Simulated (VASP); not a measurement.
A convergence study with VASP on NaH (rock salt): one setting is varied, all else stays as given below, so the limit is that of these other settings. ε∞ is the independent-particle value.

```
CELL_PARAMETERS angstrom
      0.00000     2.44000     2.44000
      2.44000     0.00000     2.44000
      2.44000     2.44000     0.00000
ATOMIC_POSITIONS crystal
  Na 0.00000 0.00000 0.00000
  H  0.50000 0.50000 0.50000
```

Computed with PBE GGA, VASP's PBE PAW potentials (set 64) (plane waves; VASP). The tightest run used: 550 eV cut-off, 8×8×8 Γ-centred mesh, Gaussian smearing of 0.050 eV, potentials Na_pv H.

The settings run are NBANDS = 5; NBANDS = 6; NBANDS = 8; NBANDS = 12; NBANDS = 20; NBANDS = 36; NBANDS = 68; NBANDS = 132. From which on does the mean ε∞ stay within 0.05  of the tightest run?

From NBANDS = 12 on: it is off by 0.05 there and by no more than 0.05 in any finer run, while NBANDS = 8 is off by 0.07.
```json
[
 {"setting": "NBANDS = 5", "mean ε∞": "2.69", "bands": "5", "difference judged ()": "0.46"},
 {"setting": "NBANDS = 6", "mean ε∞": "2.97", "bands": "6", "difference judged ()": "0.19"},
 {"setting": "NBANDS = 8", "mean ε∞": "3.08", "bands": "8", "difference judged ()": "0.07"},
 {"setting": "NBANDS = 12", "mean ε∞": "3.11", "bands": "12", "difference judged ()": "0.05"},
 {"setting": "NBANDS = 20", "mean ε∞": "3.13", "bands": "20", "difference judged ()": "0.03"},
 {"setting": "NBANDS = 36", "mean ε∞": "3.15", "bands": "36", "difference judged ()": "0.01"},
 {"setting": "NBANDS = 68", "mean ε∞": "3.15", "bands": "68", "difference judged ()": "0.00"},
 {"setting": "NBANDS = 132", "mean ε∞": "3.16", "bands": "132", "difference judged ()": "0.00"}
]
```

The compound is NaH in the rock salt structure. The cell was not relaxed at this level.
